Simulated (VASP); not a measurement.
# LiBr in VASP: a series of runs

LiBr is run at these levels: PBE; tasks: single point.

All numbers are computed with VASP 6.6.1; they aren't measurements. Logs are shortened: lines on timing, memory, paths and dates and some standing lists are left out, and cuts for length are marked.

### Step 1. The cell of the first run

The cell holds a slab with vacuum, 6 atoms: a = 3.889 Å, b = 3.889 Å, c = 23.500 Å, α = 90.00°, β = 90.00°, γ = 90.00°.

### Step 2. Single point, PBE

The input, INCAR:

```
ALGO     = Normal         # electronic algorithm
DIPOL    = 0.5 0.5 0.500
EDIFF    = 1E-7           # SCF threshold, eV
EFIELD   = 0.05         
ENCUT    = 520            # plane-wave cutoff, eV
GGA      = PE             # functional
IDIPOL   = 3            
ISIF     = 2              # what is computed and relaxed
ISMEAR   = 0              # smearing method
LASPH    = T              # aspherical terms in the spheres
LCHARG   = F              # write CHGCAR
LDIPOL   = T            
LREAL    = F              # projectors in reciprocal space
LWAVE    = F              # write WAVECAR
NBANDS   = 24             # bands
NELM     = 80             # most SCF steps
PREC     = Accurate       # precision mode
SIGMA    = 0.01           # smearing width, eV
```

The input, KPOINTS:

```
k-points
0
Gamma
  8 8 1
```

The input, POSCAR:

```
LiBr
1.0
    3.8890873000      0.0000000000      0.0000000000
    0.0000000000      3.8890873000      0.0000000000
    0.0000000000      0.0000000000     23.5000000000
Li Br
3 3
Direct
    0.5000000000      0.5000000000      0.3890275813
    0.0000000000      0.0000000000      0.4999999653
    0.5000000000      0.5000000000      0.6109724252
    0.0000000000      0.0000000000      0.3803726073
    0.5000000000      0.5000000000      0.5000000067
    0.0000000000      0.0000000000      0.6196274141
```

Potentials or basis: VASP PAW PBE potentials, release 64 (Li_sv, Br).

The run is started by

```console
> cat potpaw_PBE.64/Li_sv/POTCAR potpaw_PBE.64/Br/POTCAR > POTCAR
> mpirun -np 1 vasp_std > vasp.out
```

OUTCAR:

```text
EDIFF = 1E-7
   ENCUT = 520
   GGA = PE
   ISIF = 2
   ISMEAR = 0
   LASPH = T
   LREAL = F
   NELM = 80
   PREC = Accurate

 ion  position               nearest neighbor table
   1  0.500  0.500  0.389-   5 2.61
   2  0.000  0.000  0.500-
   3  0.500  0.500  0.611-   5 2.61
   4  0.000  0.000  0.380-
   5  0.500  0.500  0.500-   3 2.61   1 2.61
   6  0.000  0.000  0.620-

  LATTYP: Found a simple tetragonal cell.
 ALAT       =     3.8890873000
 C/A-ratio  =     6.0425488520

  Lattice vectors:

 A1 = (   3.8890873000,   0.0000000000,   0.0000000000)
 A2 = (   0.0000000000,   3.8890873000,   0.0000000000)
 A3 = (   0.0000000000,   0.0000000000,  23.5000000000)

Analysis of symmetry for initial positions (statically):
=====================================================================
 Subroutine PRICEL returns:
 Original cell was already a primitive cell.

 Routine SETGRP: Setting up the symmetry group for a
 simple tetragonal supercell.

 Subroutine GETGRP returns: Found 16 space group operations
 (whereof 16 operations were pure point group operations)
 out of a pool of 16 trial point group operations.

The static configuration has the point symmetry D_4h.

Analysis of symmetry for dynamics (positions and initial velocities):
=====================================================================
 An external electric field (EFIELD) may reduce the allowed symmetry operations
 Subroutine PRICEL returns:
 Original cell was already a primitive cell.

 Routine SETGRP: Setting up the symmetry group for a
 simple tetragonal supercell.

 Subroutine GETGRP returns: Found  8 space group operations
 (whereof  8 operations were pure point group operations)
 out of a pool of 16 trial point group operations.

The dynamic configuration has the point symmetry C_4v.

 Subroutine INISYM returns: Found  8 space group operations
 (whereof  8 operations are pure point group operations),
 and found     1 'primitive' translations

----------------------------------------------------------------------------------------

                                     Primitive cell

  volume of cell :     355.4375

  direct lattice vectors                    reciprocal lattice vectors
     3.889087300  0.000000000  0.000000000     0.257129738  0.000000000  0.000000000
     0.000000000  3.889087300  0.000000000     0.000000000  0.257129738  0.000000000
     0.000000000  0.000000000 23.500000000     0.000000000  0.000000000  0.042553191

  length of vectors
     3.889087300  3.889087300 23.500000000     0.257129738  0.257129738  0.042553191

  position of ions in fractional coordinates (direct lattice)
     0.500000000  0.500000000  0.389027581
     0.000000000  0.000000000  0.499999965
     0.500000000  0.500000000  0.610972425
     0.000000000  0.000000000  0.380372607
     0.500000000  0.500000000  0.500000007
     0.000000000  0.000000000  0.619627414

  ion indices of the primitive-cell ions
   primitive index   ion index
                 1           1
                 2           2
                 3           3
                 4           4
                 5           5
                 6           6

----------------------------------------------------------------------------------------

 KPOINTS: k-points

Automatic generation of k-mesh.
 Grid dimensions read from file:
 generate k-points for:    8    8    1

 Generating k-lattice:

  Cartesian coordinates                     Fractional coordinates (reciprocal lattice)
     0.032141217  0.000000000  0.000000000     0.125000000  0.000000000  0.000000000
     0.000000000  0.032141217  0.000000000     0.000000000  0.125000000  0.000000000
     0.000000000  0.000000000  0.042553191     0.000000000  0.000000000  1.000000000

  Length of vectors
     0.032141217  0.032141217  0.042553191

  Shift w.r.t. Gamma in fractional coordinates (k-lattice)
     0.000000000  0.000000000  0.000000000

 Subroutine IBZKPT returns following result:
 ===========================================

 Found     15 irreducible k-points:

 Following reciprocal coordinates:
            Coordinates               Weight
  0.000000  0.000000  0.000000      1.000000
  0.125000  0.000000  0.000000      4.000000
  0.250000  0.000000  0.000000      4.000000
  0.375000  0.000000  0.000000      4.000000
  0.500000  0.000000  0.000000      2.000000
  0.125000  0.125000  0.000000      4.000000
  0.250000  0.125000  0.000000      8.000000
  0.375000  0.125000  0.000000      8.000000
  0.500000  0.125000  0.000000      4.000000
  0.250000  0.250000  0.000000      4.000000
  0.375000  0.250000  0.000000      8.000000
  0.500000  0.250000  0.000000      4.000000
  0.375000  0.375000  0.000000      4.000000
  0.500000  0.375000  0.000000      4.000000
  0.500000  0.500000  0.000000      1.000000
   k-points           NKPTS =     15   k-points in BZ     NKDIM =     15   number of bands    NBANDS=     24
   number of dos      NEDOS =    301   number of ions     NIONS =      6
   total plane-waves  NPLWV = 162000
   dimension x,y,z NGX =    30 NGY =   30 NGZ =  180
   dimension x,y,z NGXF=    60 NGYF=   60 NGZF=  360
   ions per type =               3   3
   NGX,Y,Z   is equivalent  to a cutoff of  12.82, 12.82, 12.73 a.u.
   NGXF,Y,Z  is equivalent  to a cutoff of  25.65, 25.65, 25.47 a.u.
 SYSTEM =  unknown system
   PREC   = accura    normal or accurate (medium, high low for compatibility)
   ISTART =      0    job   : 0-new  1-cont  2-samecut
   ICHARG =      2    charge: 1-file 2-atom 10-const
   ISPIN  =      1    spin polarized calculation?
   LNONCOLLINEAR =      F non collinear calculations
   LSORBIT =      F    spin-orbit coupling
   LASPH  =      T    aspherical Exc in radial PAW
   ENCUT  =  520.0 eV  38.22 Ry    6.18 a.u.   7.23  7.23 43.69*2*pi/ulx,y,z
   NELM   =     80;   NELMIN=  2; NELMDL= -5     # of ELM steps
   EDIFF  = 0.1E-06   stopping-criterion for ELM
   LREAL  =      F    real-space projection
   EDIFFG = 0.1E-05   stopping-criterion for IOM
   NSW    =      0    number of steps for IOM
   IBRION =     -1    ionic relax: 0-MD 1-quasi-New 2-CG
   NFREE  =      0    steps in history (QN), initial steepest desc. (CG)
   ISIF   =      2    stress and relaxation
   ISYM   =      2    0-nonsym 1-usesym 2-fastsym
   POTIM  = 0.5000    time-step for ionic-motion
   TEBEG  =    0.0;   TEEND  =   0.0 temperature during run
   PSTRESS=    0.0 pullay stress
   NELECT =      30.0000    total number of electrons
   NUPDOWN=      -1.0000    fix difference up-down
   EMIN   =  10.00;   EMAX   =-10.00  energy-range for DOS
   EFERMI =   0.00;   METHOD = LEGACY
   ISMEAR =     0;   SIGMA  =   0.01  broadening in eV -4-tet -1-fermi 0-gaus
   EFERMI_NEDOS =   21; number of points for ismear=-14 and -15
   IALGO  =     38    algorithm
   IMIX   =      4    mixing-type and parameters
     AMIX     =   0.40;   BMIX     =  1.00
     AMIX_MAG =   1.60;   BMIX_MAG =  1.00
  volume/ion in A,a.u.               =      59.24       399.77
  Fermi-wavevector in a.u.,A,eV,Ry     =   0.718115  1.357041  7.016382  0.515690
  Thomas-Fermi vector in A             =   1.806970
   LORBIT       =      0    0 simple, 1 ext, 2 COOP (PROOUT), +10 PAW based schemes
   GGA     = PE    functional components
   LHFCALC =     F    Hartree Fock is set to
   AEXX    =    0.0000 exact exchange contribution
   IVDW    =     0    specifies the selected vdW correction
   LEPSILON=     F    determine dielectric tensor
   LRPA    =     F    only Hartree local field effects (RPA)
 non-spin polarized calculation
 Gauss-broadening in eV      SIGMA  =   0.01
  energy-cutoff  :      520.00
  volume of cell :      355.44
 maximum number of plane-waves:      9626
 NGX is ok and might be reduce to    30
   NGX = 15   NGY = 15   NGZ = 87

 number of electron      29.9999980 magnetization

 dipolmoment           0.000000      0.000000      0.025832 electrons x Angstroem

 Free energy of the ion-electron system (eV)
  ---------------------------------------------------
  ext. energy  EPLUGINS =         0.00000000
  ---------------------------------------------------
  free energy    TOTEN  =       -19.74044377 eV

  energy without entropy =      -19.74044377  energy(sigma->0) =      -19.74044377

 E-fermi :  -4.0888     XC(G=0):  -3.4326

 val. band max:       -4.1364723002   @ k =   0.5000   0.0000   0.0000
 cond. band min:       0.6502692632   @ k =   0.0000   0.0000   0.0000
 fundamental gap:      4.7867415633
 Fermi energy:        -4.0887568119

 k-point     1 :       0.0000    0.0000    0.0000
  band No.  band energies     occupation
      1     -48.7220      2.00000
      2     -48.6530      2.00000
      3     -48.6309      2.00000
      4     -17.5824      2.00000
      5     -17.0016      2.00000
      6     -16.8841      2.00000
[... 16 lines left out ...]
     23       3.9649      0.00000
     24       4.3639      0.00000

 k-point     2 :       0.1250    0.0000    0.0000
  band No.  band energies     occupation
      1     -48.7220      2.00000
      2     -48.6530      2.00000
      3     -48.6309      2.00000
      4     -17.5515      2.00000
      5     -16.9798      2.00000
      6     -16.8698      2.00000
[... 16 lines left out ...]
     23       4.0711      0.00000
     24       4.2739      0.00000

 k-point     3 :       0.2500    0.0000    0.0000
  band No.  band energies     occupation
      1     -48.7218      2.00000
      2     -48.6528      2.00000
      3     -48.6307      2.00000
      4     -17.4734      2.00000
      5     -16.9281      2.00000
      6     -16.8352      2.00000
[... 16 lines left out ...]
     23       4.2471      0.00000
     24       4.5301      0.00000

 k-point     4 :       0.3750    0.0000    0.0000
  band No.  band energies     occupation
      1     -48.7217      2.00000
      2     -48.6527      2.00000
      3     -48.6306      2.00000
      4     -17.3891      2.00000
      5     -16.8803      2.00000
      6     -16.7983      2.00000
[... 16 lines left out ...]
     23       4.4294      0.00000
     24       4.4649      0.00000

 k-point     5 :       0.5000    0.0000    0.0000
  band No.  band energies     occupation
      1     -48.7217      2.00000
      2     -48.6527      2.00000
      3     -48.6306      2.00000
      4     -17.3519      2.00000
      5     -16.8629      2.00000
      6     -16.7815      2.00000
[... 16 lines left out ...]
     23       4.2038      0.00000
     24       4.3836      0.00000

 k-point     6 :       0.1250    0.1250    0.0000
  band No.  band energies     occupation
      1     -48.7219      2.00000
      2     -48.6529      2.00000
      3     -48.6308      2.00000
      4     -17.5211      2.00000
      5     -16.9577      2.00000
      6     -16.8539      2.00000
[... 16 lines left out ...]
     23       4.2373      0.00000
     24       4.2684      0.00000
[... 136 lines left out ...]
 k-point    12 :       0.5000    0.2500    0.0000
  band No.  band energies     occupation
      1     -48.7215      2.00000
      2     -48.6525      2.00000
      3     -48.6304      2.00000
      4     -17.2617      2.00000
      5     -16.7707      2.00000
      6     -16.6892      2.00000
[... 16 lines left out ...]
     23       4.7465      0.00000
     24       4.8279      0.00000

 k-point    13 :       0.3750    0.3750    0.0000
  band No.  band energies     occupation
      1     -48.7214      2.00000
      2     -48.6524      2.00000
      3     -48.6303      2.00000
      4     -17.2251      2.00000
      5     -16.7297      2.00000
      6     -16.6482      2.00000
[... 16 lines left out ...]
     23       4.9233      0.00000
     24       5.0473      0.00000

 k-point    14 :       0.5000    0.3750    0.0000
  band No.  band energies     occupation
      1     -48.7214      2.00000
      2     -48.6524      2.00000
      3     -48.6303      2.00000
      4     -17.1954      2.00000
      5     -16.7028      2.00000
      6     -16.6213      2.00000
[... 16 lines left out ...]
     23       5.1018      0.00000
     24       5.4117      0.00000

 k-point    15 :       0.5000    0.5000    0.0000
  band No.  band energies     occupation
      1     -48.7213      2.00000
      2     -48.6523      2.00000
      3     -48.6302      2.00000
      4     -17.1672      2.00000
      5     -16.6740      2.00000
      6     -16.5924      2.00000
[... 16 lines left out ...]
     23       4.8792      0.00000
     24       5.1461      0.00000

------------------------ aborting loop because EDIFF is reached ----------------------------------------

 vacuum level on the upper side and lower side of the slab       (xc-potential included)        -0.516         0.333

  FORCE on cell =-STRESS in cart. coord.  units (eV):
  Direction    XX          YY          ZZ          XY          YZ          ZX
  --------------------------------------------------------------------------------------
  -------------------------------------------------------------------------------------
  Total       -1.0823187     -1.0823187     -0.0318554      0.0000000      0.0000000     -0.0000000
  in kB       -4.8786818     -4.8786818     -0.1435923      0.0000000      0.0000000     -0.0000000
  external PRESSURE =      -3.3003186 kB  Pullay stress =       0.0000000 kB

 VOLUME and BASIS-vectors are now :
 -----------------------------------------------------------------------------
  energy-cutoff  :      520.00
  volume of cell :      355.44
      direct lattice vectors                 reciprocal lattice vectors
     3.889087300  0.000000000  0.000000000     0.257129738  0.000000000  0.000000000
     0.000000000  3.889087300  0.000000000     0.000000000  0.257129738  0.000000000
     0.000000000  0.000000000 23.500000000     0.000000000  0.000000000  0.042553191

 POSITION                                       TOTAL-FORCE (eV/Angst)
 -----------------------------------------------------------------------------------
      1.94454      1.94454      9.14215         0.000000     -0.000000     -0.016587
      0.00000      0.00000     11.75000         0.000000     -0.000000     -0.018273
      1.94454      1.94454     14.35785         0.000000      0.000000     -0.015386
      0.00000      0.00000      8.93876         0.000000      0.000000      0.016556
      1.94454      1.94454     11.75000         0.000000      0.000000      0.017918
      0.00000      0.00000     14.56124         0.000000      0.000000      0.015772
 -----------------------------------------------------------------------------------
    total drift:                                0.000000      0.000000      0.000007

  FREE ENERGIE OF THE ION-ELECTRON SYSTEM (eV)
  ---------------------------------------------------
  free  energy   TOTEN  =       -19.7404437725 eV

  energy  without entropy=      -19.7404437725  energy(sigma->0) =      -19.74044377

 vacuum level on the upper side and lower side of the slab         1.954         2.797
```

It took 3.2 min on 1 thread of Intel Xeon Platinum 8559C (Emerald Rapids), shared host; peak memory 0.42 GiB.

What came out:

- Free energy: -19.7404 eV
- Largest force: 0.018 eV/Å
- Band gap on the k mesh: 4.79 eV (least direct gap 4.92 eV)

Forces on the atoms (eV/Å):
```
Li   0.000  0.000 -0.017
Li   0.000  0.000 -0.018
Li   0.000  0.000 -0.015
Br   0.000  0.000  0.017
Br   0.000  0.000  0.018
Br   0.000  0.000  0.016
```

Caveat: the cutoff is under 1.25 times the usual one of these potentials, so pressure, stress and relaxed cells hold a basis-set (Pulay) error.

### Step 3. Single point, PBE

The input, INCAR:

```
ALGO = Normal ; DIPOL = 0.5 0.5 0.500
EDIFF = 1E-6 ; EFIELD = -0.05
ENCUT = 520 ; GGA = PE
IDIPOL = 3 ; ISIF = 2
ISMEAR = 0 ; LASPH = True
LCHARG = False ; LDIPOL = True
LREAL = False ; LWAVE = False
NBANDS = 24 ; NELM = 60
PREC = Accurate ; SIGMA = 0.01
```

KPOINTS is that of step 2.

The input, POSCAR:

```
LiBr
1.0
    3.8890873000      0.0000000000      0.0000000000
    0.0000000000      3.8890873000      0.0000000000
    0.0000000000      0.0000000000     23.5000000000
Li Br
3 3
Direct
    0.5000000000      0.5000000000      0.3891304866
    0.0000000000      0.0000000000      0.5002945885
    0.5000000000      0.5000000000      0.6111027888
    0.0000000000      0.0000000000      0.3801328263
    0.5000000000      0.5000000000      0.4999314099
    0.0000000000      0.0000000000      0.6194078998
```

Potentials or basis: VASP PAW PBE potentials, release 64 (Li_sv, Br).

The run is started by

```console
> cat potpaw_PBE.64/Li_sv/POTCAR potpaw_PBE.64/Br/POTCAR > POTCAR
> mpirun -np 1 vasp_std > vasp.out
```

It took 3 min on 1 thread of Intel Xeon Platinum 8559C (Emerald Rapids), shared host; peak memory 0.44 GiB.

It converged, with:

```
Free energy            : -19.7407 eV
Band gap on the k mesh : 4.83 eV (least direct gap 4.93 eV)
```

Levels at points of the mesh, in eV from the valence-band top:
```
           k point  band 13  band 14  band 15  band 16  band 17  band 18
(0.00, 0.00, 0.00)    -0.34    -0.11    -0.11     4.83     5.37     6.43
(0.50, 0.00, 0.00)    -0.30    -0.01     0.00     5.83     6.03     6.85
(0.50, 0.50, 0.00)    -1.40    -0.54    -0.53     6.34     6.70     6.87
```

Caveat: the cutoff is under 1.25 times the usual one of these potentials, so pressure, stress and relaxed cells hold a basis-set (Pulay) error.
